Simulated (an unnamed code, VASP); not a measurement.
# TlOsBr3 in two plane-wave programs

Wanted: the spread between two codes on one cell, functional and k mesh. The cell is generated by rule, not measured, and may not be a known phase. The cell is taken from a series of runs on this material, whose earlier steps may have relaxed, scaled, displaced or heated it; both programs get it as it stands.

Main program and level: unnamed code; plane waves, with VASP 6.6.1 beside it; PBEsol.

The structure was built from a prototype and need not be the compound's stable phase.

### Step 1. Starting point

Symmetry: Pm-3m, No. 221, cubic system. The conventional cell has a = 5.663 Å, b = 5.663 Å, c = 5.663 Å, α = 90.00°, β = 90.00°, γ = 90.00°. Nearest to Tl lie 12 Br at 4.00 Å. Nearest to Os lie 6 Br at 2.83 Å. Nearest to Br lie 2 Os at 2.83 Å. Farther neighbours and most contacts between anions are not listed.

### Step 2. VASP: relaxation of cell and atoms, PBEsol

The relaxed volume is the usual yardstick between codes: in a stiff, nearly cubic crystal its relative difference is about their pressure difference at one cell divided by the bulk modulus.

Lines of VASP's logs that name or quote its potential files are left out.

INCAR

```
SYSTEM = TlOsBr3
  ALGO = Normal
  EDIFF = 1E-7
  EDIFFG = -0.01
  ENCUT = 600
  GGA = PS
  IBRION = 2
  ISIF = 3
  ISMEAR = -1
  LASPH = .TRUE.
  LCHARG = .FALSE.
  LREAL = .FALSE.
  LWAVE = .FALSE.
  NELM = 100
  NSW = 100
  PREC = Accurate
  SIGMA = 0.02
```

POSCAR

```
TlOsBr3
1.0
    5.6628000000      0.0000000000      0.0000000000
    0.0000000000      5.6628000000      0.0000000000
    0.0000000000      0.0000000000      5.6628000000
Tl Os Br
1 1 3
Direct
    0.0000000000      0.0000000000      0.0000000000
    0.5000000000      0.5000000000      0.5000000000
    0.5000000000      0.5000000000      0.0000000000
    0.5000000000      0.0000000000      0.5000000000
    0.0000000000      0.5000000000      0.5000000000
```

KPOINTS

```
k-points
0
G
  4 4 4
  0 0 0
```

The projector-augmented-wave data sets are Tl_d, Os and Br (PBE family, release 64).

Started as:

```bash
> mpirun -np 1 vasp_std > vasp.out
```

Numbers of over 12 decimals in the logs are rounded to 6 here.

Log:

```text
[banner, memory and clock lines left out]
POSCAR found type information on POSCAR TlOsBr
 POSCAR found :  3 types and       5 ions
|                                                                             |
|                                                                             |
|     You enforced a specific xc type in the INCAR file but a different       |
|     [... a line on the potential file left out ...]
|     I HOPE YOU KNOW WHAT YOU ARE DOING!                                     |
|                                                                             |

 LDA part: xc-table for (Slater+PW92), standard interpolation
 POSCAR, INCAR and KPOINTS ok, starting setup
 FFT: planning ... GRIDC
 FFT: planning ... GRID_SOFT
 FFT: planning ... GRID
 WAVECAR not read
 entering main loop
N       E                     dE             d eps       ncg     rms          rms(c)
DAV:   1     0.285105711689E+03    0.28511E+03   -0.19786E+04   500   0.159E+03
DAV:   2     0.567688300703E+01   -0.27943E+03   -0.27506E+03   650   0.327E+02
DAV:   3    -0.181766375384E+02   -0.23854E+02   -0.23574E+02   610   0.834E+01
DAV:   4    -0.188673262789E+02   -0.69069E+00   -0.68078E+00   618   0.140E+01
DAV:   5    -0.188816531633E+02   -0.14327E-01   -0.14309E-01   635   0.200E+00    0.934E+00
DAV:   6    -0.181363682657E+02    0.74528E+00   -0.44375E+00   674   0.964E+00    0.437E+00
DAV:   7    -0.180156119705E+02    0.12076E+00   -0.55600E-01   627   0.465E+00    0.275E+00
DAV:   8    -0.179666031865E+02    0.49009E-01   -0.11757E-01   573   0.177E+00    0.546E-01
DAV:   9    -0.179669102268E+02   -0.30704E-03   -0.23033E-02   623   0.615E-01    0.177E-01
DAV:  10    -0.179675357445E+02   -0.62552E-03   -0.24502E-03   540   0.319E-01    0.975E-02
DAV:  11    -0.179676407424E+02   -0.10500E-03   -0.22806E-04   577   0.122E-01    0.432E-02
DAV:  12    -0.179676792877E+02   -0.38545E-04   -0.78525E-05   521   0.481E-02    0.999E-03
DAV:  13    -0.179676815672E+02   -0.22795E-05   -0.12431E-05   568   0.151E-02    0.534E-03
DAV:  14    -0.179676818702E+02   -0.30303E-06   -0.93561E-07   509   0.564E-03    0.188E-03
DAV:  15    -0.179676819217E+02   -0.51493E-07   -0.15138E-07   450   0.210E-03
   1 F= -.17967682E+02 E0= -.17958771E+02  d E =-.179677E+02
[...]
2 F= -.19758618E+02 E0= -.19750782E+02  d E =-.179094E+01
[...]
3 F= -.19812159E+02 E0= -.19806108E+02  d E =-.184448E+01
[...]
4 F= -.19811666E+02 E0= -.19805847E+02  d E =-.184398E+01
[...]
5 F= -.19812150E+02 E0= -.19806096E+02  d E =-.483378E-03
       N       E                     dE             d eps       ncg     rms          rms(c)
DAV:   1    -0.198135419554E+02   -0.13923E-02   -0.27870E-02   517   0.102E+00    0.217E-01
DAV:   2    -0.198124470159E+02    0.10949E-02   -0.22459E-03   525   0.290E-01    0.878E-02
DAV:   3    -0.198122563971E+02    0.19062E-03   -0.69610E-04   568   0.146E-01    0.483E-02
DAV:   4    -0.198122562253E+02    0.17173E-06   -0.16138E-05   511   0.265E-02    0.270E-02
DAV:   5    -0.198122575472E+02   -0.13218E-05   -0.17784E-06   562   0.951E-03    0.765E-03
DAV:   6    -0.198122581703E+02   -0.62311E-06   -0.41629E-07   502   0.397E-03    0.819E-04
DAV:   7    -0.198122581293E+02    0.40924E-07   -0.39847E-08   256   0.162E-03
   6 F= -.19812258E+02 E0= -.19806279E+02  d E =-.591800E-03
[... lines that VASP prints between these steps are left out, but for these:]
 ZBRENT: extrapolating
 ZBRENT: bracketing found
 ZBRENT: accuracy reached
 reached required accuracy - stopping structural energy minimisation
```

From OUTCAR (step 2):

```text
 ion  position               nearest neighbor table
   1  0.000  0.000  0.000-
   2  0.500  0.500  0.500-   3 2.83   4 2.83   5 2.83   3 2.83   4 2.83   5 2.83
   3  0.500  0.500  0.000-   2 2.83   2 2.83
   4  0.500  0.000  0.500-   2 2.83   2 2.83
   5  0.000  0.500  0.500-   2 2.83   2 2.83

----------------------------------------------------------------------------------------

  volume of cell :     181.5907

  direct lattice vectors                    reciprocal lattice vectors
     5.662800000  0.000000000  0.000000000     0.176591086  0.000000000  0.000000000
     0.000000000  5.662800000  0.000000000     0.000000000  0.176591086  0.000000000
     0.000000000  0.000000000  5.662800000     0.000000000  0.000000000  0.176591086

 Following reciprocal coordinates:
            Coordinates               Weight
  0.000000  0.000000  0.000000      1.000000
  0.250000  0.000000  0.000000      6.000000
  0.500000  0.000000  0.000000      3.000000
  0.250000  0.250000  0.000000     12.000000
  0.500000  0.250000  0.000000     12.000000
  0.500000  0.500000  0.000000      3.000000
  0.250000  0.250000  0.250000      8.000000
  0.500000  0.250000  0.250000     12.000000
  0.500000  0.500000  0.250000      6.000000
  0.500000  0.500000  0.500000      1.000000
   k-points           NKPTS =     10   k-points in BZ     NKDIM =     10   number of bands    NBANDS=     25
   number of dos      NEDOS =    301   number of ions     NIONS =      5
   total plane-waves  NPLWV = 110592
   dimension x,y,z NGX =    48 NGY =   48 NGZ =   48
   dimension x,y,z NGXF=    96 NGYF=   96 NGZF=   96
   ions per type =               1   1   3
   NGX,Y,Z   is equivalent  to a cutoff of  14.09, 14.09, 14.09 a.u.
   NGXF,Y,Z  is equivalent  to a cutoff of  28.18, 28.18, 28.18 a.u.
 SYSTEM =  TlOsBr3
[...]
23       4.1063      0.14499
     24       6.5467      0.00000
     25       7.1668      0.00000

 k-point     3 :       0.5000    0.0000    0.0000
  band No.  band energies     occupation
      1     -12.2178      2.00000
      2     -11.6734      2.00000
      3     -11.5535      2.00000
      4      -7.3298      2.00000
      5      -7.3248      2.00000
      6      -7.3248      2.00000
      7      -7.3088      2.00000
      8      -7.2962      2.00000
      9      -2.5600      2.00000
     10      -2.2509      2.00000
     11      -0.9744      2.00000
     12      -0.9744      2.00000
     13      -0.3433      2.00000
     14      -0.3433      2.00000
     15       0.7763      2.00000
     16       1.3236      2.00000
     17       1.3236      2.00000
     18       1.5972      2.00000
     19       2.3710      2.00000
     20       3.4402      2.00000
     21       3.9838      1.94544
     22       3.9838      1.94540
     23       4.2030      0.00124
     24       5.4285      0.00000
     25       7.2364      0.00000

 k-point     4 :       0.2500    0.2500    0.0000
  band No.  band energies     occupation
      1     -12.2517      2.00000
      2     -11.6073      2.00000
      3     -11.5819      2.00000
      4      -7.3228      2.00000
      5      -7.3169      2.00000
      6      -7.3165      2.00000
      7      -7.3081      2.00000
      8      -7.3041      2.00000
      9      -2.5678      2.00000
     10      -1.8451      2.00000
     11      -1.6039      2.00000
     12      -1.1324      2.00000
     13      -0.0483      2.00000
     14       0.2634      2.00000
     15       0.4392      2.00000
     16       0.5553      2.00000
     17       1.1825      2.00000
     18       1.3677      2.00000
     19       3.2966      2.00000
     20       3.3517      2.00000
     21       3.6434      2.00000
     22       3.7333      2.00000
     23       5.6381      0.00000
     24       6.3047      0.00000
     25       7.0898      0.00000

 k-point     5 :       0.5000    0.2500    0.0000
  band No.  band energies     occupation
      1     -12.0801      2.00000
      2     -11.6587      2.00000
      3     -11.5818      2.00000
      4      -7.3242      2.00000
      5      -7.3233      2.00000
      6      -7.3162      2.00000
      7      -7.3089      2.00000
      8      -7.2992      2.00000
      9      -2.7919      2.00000
     10      -2.5210      2.00000
     11      -1.6144      2.00000
     12      -0.8389      2.00000
     13      -0.3097      2.00000
     14      -0.2539      2.00000
     15       0.5032      2.00000
     16       0.5252      2.00000
     17       1.0215      2.00000
     18       1.5742      2.00000
     19       3.3430      2.00000
     20       3.7236      2.00000
     21       4.0047      1.85216
     22       4.2057      0.00108
     23       5.9735      0.00000
     24       6.4056      0.00000
     25       6.6216      0.00000

------------------------ aborting loop because EDIFF is reached ----------------------------------------

  FORCE on cell =-STRESS in cart. coord.  units (eV):
  Direction    XX          YY          ZZ          XY          YZ          ZX
  --------------------------------------------------------------------------------------
  augment    97.83547    97.83547    97.83547    -0.00000    -0.00000     0.00000
  -------------------------------------------------------------------------------------
  Total       -0.0006272     -0.0006272     -0.0006272      0.0000000      0.0000000     -0.0000000
  in kB       -0.0077270     -0.0077270     -0.0077270      0.0000000      0.0000000     -0.0000000
  external PRESSURE =      -0.0077270 kB  Pullay stress =       0.0000000 kB

 VOLUME and BASIS-vectors are now :
 -----------------------------------------------------------------------------
  energy-cutoff  :      600.00
  volume of cell :      130.05
      direct lattice vectors                 reciprocal lattice vectors
     5.066461077  0.000000000 -0.000000000     0.197376430 -0.000000000 -0.000000000
     0.000000000  5.066461077  0.000000000    -0.000000000  0.197376430 -0.000000000
     0.000000000  0.000000000  5.066461077     0.000000000 -0.000000000  0.197376430

 POSITION                                       TOTAL-FORCE (eV/Angst)
 -----------------------------------------------------------------------------------
      0.00000      0.00000      0.00000         0.000000      0.000000      0.000000
      2.53323      2.53323      2.53323         0.000000      0.000000      0.000000
      2.53323      2.53323      0.00000        -0.000000     -0.000000      0.000000
      2.53323      0.00000      2.53323         0.000000     -0.000000      0.000000
      0.00000      2.53323      2.53323        -0.000000     -0.000000      0.000000
 -----------------------------------------------------------------------------------
    total drift:                                0.000000     -0.000000     -0.000000

  FREE ENERGIE OF THE ION-ELECTRON SYSTEM (eV)
  ---------------------------------------------------
  free  energy   TOTEN  =       -19.8122581293 eV

  energy  without entropy=      -19.8002997454  energy(sigma->0) =      -19.80627894

 reached required accuracy - stopping structural energy minimisation

[... 5 further parts left out ...]
```

This run has no spin polarisation, so a moment on Os, if there is one, isn't seen.

[end of part 1 of 2]

[Lines on the potential files, build, host, timing and source positions are cut from VASP's logs without a mark.]

[Logs are printed without paths, hosts, clocks, repeated set-up lines and the standing remarks that a program may print on its own settings, such as how far it seeks lower states.]

[Hosts, paths, dates, database ids (printed as entryN), source tags and the programs' standing remarks are cut or masked in the printed files.]

[VASP runs that did not converge can be left out without a line of their own.]
